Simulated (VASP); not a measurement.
# IrS (Fm-3m) in VASP: further runs

One crystal, IrS, is run at these levels: HSE(alpha, omega); tasks: single point.

Everything below comes from runs of VASP 6.6.1. Logs are shortened: lines on timing, memory, paths and dates and some standing lists are left out, and cuts for length are marked.

## Step 1: The structure

It takes space group Fm-3m (No. 225, cubic). Conventional cell: a = 5.344 Å, b = 5.344 Å, c = 5.344 Å, α = 90.00°, β = 90.00°, γ = 90.00°. Ir (site symmetry m-3m) is surrounded by 6 S at 2.67 Å. S (site symmetry m-3m) is surrounded by 6 Ir at 2.67 Å.

The cell was built by a generator and needn't be a form met in nature.

## Step 2: Single point, HSE(alpha, omega)

The input, POSCAR:

```
IrS
1.0
    0.0000000000      2.6721059400      2.6721059400
    2.6721059400      0.0000000000      2.6721059400
    2.6721059400      2.6721059400      0.0000000000
Ir S
1 1
Direct
    0.0000000000      0.0000000000      0.0000000000
    0.5000000000      0.5000000000      0.5000000000
```

The input, INCAR.step1:

```
PREC = Accurate
ENCUT = 520
EDIFF = 1E-5
ISMEAR = -1
SIGMA = 0.05
LREAL = F
LASPH = T
NELM = 100
ALGO = Normal
ISIF = 2
LWAVE = T
LCHARG = F
GGA = PE
```

The input, INCAR.step2:

```
PREC = Accurate
ENCUT = 520
EDIFF = 1E-6
ISMEAR = -1
SIGMA = 0.05
LREAL = F
LASPH = T
NELM = 100
ALGO = Normal
ISIF = 2
LWAVE = F
LCHARG = F
GGA = PE
LHFCALC = T
HFSCREEN = 0.3
AEXX = 0.25
PRECFOCK = Fast
ISTART = 1
```

The input, KPOINTS:

```
regular mesh
0
Gamma
  5 5 5
```

Potentials or basis: VASP PAW PBE potentials, release 64 (Ir, S).

On the command line:

```console
> cat potpaw_PBE.64/Ir/POTCAR potpaw_PBE.64/S/POTCAR > POTCAR
> cp INCAR.step1 INCAR
> mpirun -np 1 vasp_std > vasp.out
> cp INCAR.step2 INCAR
> mpirun -np 1 vasp_std > vasp.out
```

OUTCAR:

```text
PREC = Accurate
   ENCUT = 520
   EDIFF = 1E-6
   ISMEAR = -1
   LREAL = F
   LASPH = T
   NELM = 100
   ISIF = 2
   GGA = PE
   LHFCALC = T
   HFSCREEN = 0.3
   AEXX = 0.25
   PRECFOCK = Fast
   ISTART = 1

 ion  position               nearest neighbor table
   1  0.000  0.000  0.000-   2 2.67   2 2.67   2 2.67   2 2.67   2 2.67   2 2.67
   2  0.500  0.500  0.500-   1 2.67   1 2.67   1 2.67   1 2.67   1 2.67   1 2.67

  LATTYP: Found a face centered cubic cell.
 ALAT       =     5.3442118800

  Lattice vectors:

 A1 = (   0.0000000000,   2.6721059400,   2.6721059400)
 A2 = (   2.6721059400,   0.0000000000,   2.6721059400)
 A3 = (   2.6721059400,   2.6721059400,   0.0000000000)

Analysis of symmetry for initial positions (statically):
=====================================================================
 Subroutine PRICEL returns:
 Original cell was already a primitive cell.

 Routine SETGRP: Setting up the symmetry group for a
 face centered cubic supercell.

 Subroutine GETGRP returns: Found 48 space group operations
 (whereof 48 operations were pure point group operations)
 out of a pool of 48 trial point group operations.

The static configuration has the point symmetry O_h .

Analysis of symmetry for dynamics (positions and initial velocities):
=====================================================================
 Subroutine PRICEL returns:
 Original cell was already a primitive cell.

 Routine SETGRP: Setting up the symmetry group for a
 face centered cubic supercell.

 Subroutine GETGRP returns: Found 48 space group operations
 (whereof 48 operations were pure point group operations)
 out of a pool of 48 trial point group operations.

The dynamic configuration has the point symmetry O_h .

 Subroutine INISYM returns: Found 48 space group operations
 (whereof 48 operations are pure point group operations),
 and found     1 'primitive' translations

----------------------------------------------------------------------------------------

                                     Primitive cell

  volume of cell :      38.1585

  direct lattice vectors                    reciprocal lattice vectors
     0.000000000  2.672105940  2.672105940    -0.187118330  0.187118330  0.187118330
     2.672105940  0.000000000  2.672105940     0.187118330 -0.187118330  0.187118330
     2.672105940  2.672105940  0.000000000     0.187118330  0.187118330 -0.187118330

  length of vectors
     3.778928460  3.778928460  3.778928460     0.324098454  0.324098454  0.324098454
[... 82 lines left out ...]
   EFERMI_NEDOS =   21; number of points for ismear=-14 and -15
   IALGO  =     38    algorithm
   IMIX   =      1    mixing-type and parameters
     AMIX     =   0.40;   BMIX     =  1.00
     AMIX_MAG =   1.60;   BMIX_MAG =  1.00
  volume/ion in A,a.u.               =      19.08       128.75
  Fermi-wavevector in a.u.,A,eV,Ry     =   1.199246  2.266246 19.567773  1.438191
  Thomas-Fermi vector in A             =   2.335114
   LORBIT       =      0    0 simple, 1 ext, 2 COOP (PROOUT), +10 PAW based schemes
   GGA     = PE    functional components
   LHFCALC =     T    Hartree Fock is set to
   PRECFOCK=fast      Normal, Fast or Accurate (Low or Medium for compatibility)
   ENCUT4O =  -1.0   cutoff for four orbital integrals eV
   NKREDX  =     1    reduce k-point grid by
   NKREDY  =     1    reduce k-point grid by
   NKREDZ  =     1    reduce k-point grid by
   AEXX    =    0.2500 exact exchange contribution
   HFSCREEN=    0.3000 screening length (either q_TF or 0.3 A-1)
   HFSCREENC=   0.3000 screening length for correlation (either q_TF or 0.3 A-1)
   ENCUTFOCK=  -1.0 apply spherical cutoff to Coloumb kernel
   IVDW    =     0    specifies the selected vdW correction
   LEPSILON=     F    determine dielectric tensor
   LRPA    =     F    only Hartree local field effects (RPA)
 non-spin polarized calculation
  energy-cutoff  :      520.00
  volume of cell :       38.16
 maximum number of plane-waves:      1032
  NGX = 16; NGY = 16; NGZ = 16

 number of electron      15.0000003 magnetization

 Free energy of the ion-electron system (eV)
  ---------------------------------------------------
  ext. energy  EPLUGINS =         0.00000000
  ---------------------------------------------------
  free energy    TOTEN  =       -13.39939641 eV

  energy without entropy =      -13.38767589  energy(sigma->0) =      -13.39353615

 E-fermi :   5.6137     XC(G=0):  -9.2857

 val. band max:        5.5086859755   @ k =   0.2000   0.2000   0.0000
 cond. band min:       5.6157656926   @ k =  -0.4000   0.4000   0.0000
 fundamental gap:      0.1070797171
 Fermi energy:         5.6136831461

 k-point     1 :       0.0000    0.0000    0.0000
  band No.  band energies     occupation
      1     -10.3961      2.00000
      2       2.7748      2.00000
      3       2.7748      2.00000
      4       2.7748      2.00000
      5       3.3024      2.00000
      6       3.3024      2.00000
      7       3.3024      2.00000
      8       3.6500      2.00000
      9       3.6500      2.00000
     10       7.0741      0.00000
     11      16.8240      0.00000
[... 113 lines left out ...]
 k-point    10 :      -0.4000    0.4000    0.2000
  band No.  band energies     occupation
      1      -9.0808      2.00000
      2      -0.6689      2.00000
      3       0.4492      2.00000
      4       0.4804      2.00000
      5       3.5822      2.00000
      6       4.0642      2.00000
      7       4.4599      2.00000
      8       5.1437      1.99983
      9       6.5438      0.00000
     10      10.3507      0.00000
     11      13.2426      0.00000

------------------------ aborting loop because EDIFF is reached ----------------------------------------

  FORCE on cell =-STRESS in cart. coord.  units (eV):
  Direction    XX          YY          ZZ          XY          YZ          ZX
  --------------------------------------------------------------------------------------
  -------------------------------------------------------------------------------------
  Total       -6.2422385     -6.2422385     -6.2422385      0.0000000      0.0000000      0.0000000
  in kB     -262.0957206   -262.0957206   -262.0957206      0.0000000      0.0000000      0.0000000
  external PRESSURE =    -262.0957206 kB  Pullay stress =       0.0000000 kB

 VOLUME and BASIS-vectors are now :
 -----------------------------------------------------------------------------
  energy-cutoff  :      520.00
  volume of cell :       38.16
      direct lattice vectors                 reciprocal lattice vectors
     0.000000000  2.672105940  2.672105940    -0.187118330  0.187118330  0.187118330
     2.672105940  0.000000000  2.672105940     0.187118330 -0.187118330  0.187118330
     2.672105940  2.672105940  0.000000000     0.187118330  0.187118330 -0.187118330

 POSITION                                       TOTAL-FORCE (eV/Angst)
 -----------------------------------------------------------------------------------
      0.00000      0.00000      0.00000         0.000000      0.000000      0.000000
      2.67211      2.67211      2.67211         0.000000     -0.000000     -0.000000
 -----------------------------------------------------------------------------------
    total drift:                                0.000000     -0.000000      0.000000

  FREE ENERGIE OF THE ION-ELECTRON SYSTEM (eV)
  ---------------------------------------------------
  free  energy   TOTEN  =       -13.3993964125 eV

  energy  without entropy=      -13.3876758886  energy(sigma->0) =      -13.39353615
```

OUTCAR.step1:

```text
PREC = Accurate
   ENCUT = 520
   EDIFF = 1E-5
   ISMEAR = -1
   LREAL = F
[... 345 lines left out ...]
      0.00000      0.00000      0.00000         0.000000     -0.000000     -0.000000
      2.67211      2.67211      2.67211        -0.000000      0.000000      0.000000
 -----------------------------------------------------------------------------------
    total drift:                                0.000000      0.000000      0.000000

  FREE ENERGIE OF THE ION-ELECTRON SYSTEM (eV)
  ---------------------------------------------------
  free  energy   TOTEN  =       -11.3767512875 eV

  energy  without entropy=      -11.3602978842  energy(sigma->0) =      -11.36852459
```

OSZICAR.step1:

```text
N       E                     dE             d eps       ncg     rms          rms(c)
DAV:   1     0.986202572437E+02    0.98620E+02   -0.62641E+03   220   0.116E+03
DAV:   2    -0.397653094966E+01   -0.10260E+03   -0.94088E+02   223   0.285E+02
DAV:   3    -0.114184760624E+02   -0.74419E+01   -0.66903E+01   256   0.753E+01
DAV:   4    -0.116516223472E+02   -0.23315E+00   -0.22617E+00   271   0.152E+01
DAV:   5    -0.116600678175E+02   -0.84455E-02   -0.84436E-02   274   0.263E+00    0.956E+00
DAV:   6    -0.114099785634E+02    0.25009E+00   -0.15834E+00   306   0.144E+01    0.568E+00
DAV:   7    -0.113768428430E+02    0.33136E-01   -0.21587E-01   304   0.518E+00    0.321E+00
DAV:   8    -0.113771134545E+02   -0.27061E-03   -0.51219E-02   259   0.241E+00    0.498E-01
DAV:   9    -0.113767203517E+02    0.39310E-03   -0.23791E-03   258   0.386E-01    0.194E-01
DAV:  10    -0.113767440012E+02   -0.23650E-04   -0.60376E-04   265   0.329E-01    0.445E-02
DAV:  11    -0.113767512875E+02   -0.72863E-05   -0.14898E-05   169   0.508E-02
   1 F= -.11376751E+02 E0= -.11368525E+02  d E =-.164534E-01
```

Wall time 4.7 min (1 thread of Intel Xeon Platinum 8259CL at 2.50GHz (Skylake/Cascade Lake), shared host); peak memory 0.26 GiB.

Results:

```yaml
Free_energy: -13.3994 eV
Pressure: -26.2 GPa
Band_gap_on_the_k_mesh: none (metal or under the smearing width)
```

Levels at points of the mesh, in eV from the Fermi level:
| k point | band 5 | band 6 | band 7 | band 8 | band 9 | band 10 |
| --- | --- | --- | --- | --- | --- | --- |
| (0.00, 0.00, 0.00) | -2.31 | -2.31 | -2.31 | -1.96 | -1.96 | 1.46 |

Caveat: the k mesh is coarse (spacing up to 0.41 Å⁻¹), so the values aren't converged, least of all with exact exchange; the PAW data sets were made with another functional, which shifts forces and pressure a little.

## Step 3: Single point, HSE(alpha, omega)

POSCAR is that of step 2.

INCAR.step1 is that of step 2.

Changes to INCAR.step2 since step 2:

```diff
@@ -14,3 +14,3 @@
 LHFCALC = T
-HFSCREEN = 0.3
+HFSCREEN = 0.4
 AEXX = 0.25
```

KPOINTS is that of step 2.

Potentials or basis: VASP PAW PBE potentials, release 64 (Ir, S).

On the command line:

```console
> cat potpaw_PBE.64/Ir/POTCAR potpaw_PBE.64/S/POTCAR > POTCAR
> cp INCAR.step1 INCAR
> mpirun -np 1 vasp_std > vasp.out
> cp INCAR.step2 INCAR
> mpirun -np 1 vasp_std > vasp.out
```

It took 6.8 min on 1 thread of Intel Xeon Platinum 8259CL at 2.50GHz (Skylake/Cascade Lake), shared host; peak memory 0.27 GiB.

The run converged. Its results:

| Property | Result |
| --- | --- |
| Free energy | -13.0003 eV |
| Pressure | -25.8 GPa |
| Band gap on the k mesh | none (metal or under the smearing width) |

Levels at points of the mesh, in eV from the Fermi level:
| k point | band 6 | band 7 | band 8 | band 9 | band 10 | band 11 |
| --- | --- | --- | --- | --- | --- | --- |
| (0.00, 0.00, 0.00) | -2.21 | -2.21 | -1.90 | -1.90 | 1.42 | 11.17 |

Caveat: the k mesh is coarse (spacing up to 0.41 Å⁻¹), so the values aren't converged, least of all with exact exchange; the PAW data sets were made with another functional, which shifts forces and pressure a little. Spin-orbit coupling is left out, which matters for the levels of Ir.

## Step 4: Single point, HSE(alpha, omega)

POSCAR is that of step 3.

INCAR.step1 is that of step 3.

Changes to INCAR.step2 since step 3:

```diff
@@ -14,3 +14,3 @@
 LHFCALC = T
-HFSCREEN = 0.4
+HFSCREEN = 0.6
 AEXX = 0.25
```

KPOINTS is that of step 3.

On the command line:

```console
> cat potpaw_PBE.64/Ir/POTCAR potpaw_PBE.64/S/POTCAR > POTCAR
> cp INCAR.step1 INCAR
> mpirun -np 1 vasp_std > vasp.out
> cp INCAR.step2 INCAR
> mpirun -np 1 vasp_std > vasp.out
```

Wall time 6.4 min (1 thread of Intel Xeon Platinum 8259CL at 2.50GHz (Skylake/Cascade Lake), shared host); peak memory 0.27 GiB.

It converged, with:

| Quantity | Value |
| --- | --- |
| Free energy | -12.4167 eV |
| Pressure | -25.1 GPa |
| Band gap on the k mesh | none (metal or under the smearing width) |

Levels at points of the mesh, in eV from the Fermi level:
```tsv
k point	band 4	band 5	band 6	band 7	band 8	band 9	band 10	band 11
(0.00, 0.00, 0.00)	-2.35	-2.06	-2.06	-2.06	-1.82	-1.82	1.36	11.11
```

Caveat: the k mesh is coarse (spacing up to 0.41 Å⁻¹), so the values aren't converged, least of all with exact exchange; the PAW data sets were made with another functional, which shifts forces and pressure a little.

## Step 5: The runs side by side

| screening parameter | gap on the mesh (eV) | pressure (GPa) |
| --- | --- | --- |
| 0.3 | none | -26.2 |
| 0.4 | none | -25.8 |
| 0.6 | none | -25.1 |

Alike in all rows: task single point; level HSE(alpha, omega); potentials or basis VASP PAW PBE potentials, release 64 (Ir, S); no spin polarisation; cell as given; k mesh 5 × 5 × 5; cutoff (eV) 520; smearing fermi-dirac 0.05 eV; the mesh is coarse, so values aren't converged.

Caveats: all runs use coarse meshes; the PAW data sets were made with another functional, which shifts forces and pressure a little.

Total energies depend on the potentials used, so only differences within one code and one set of settings carry meaning.
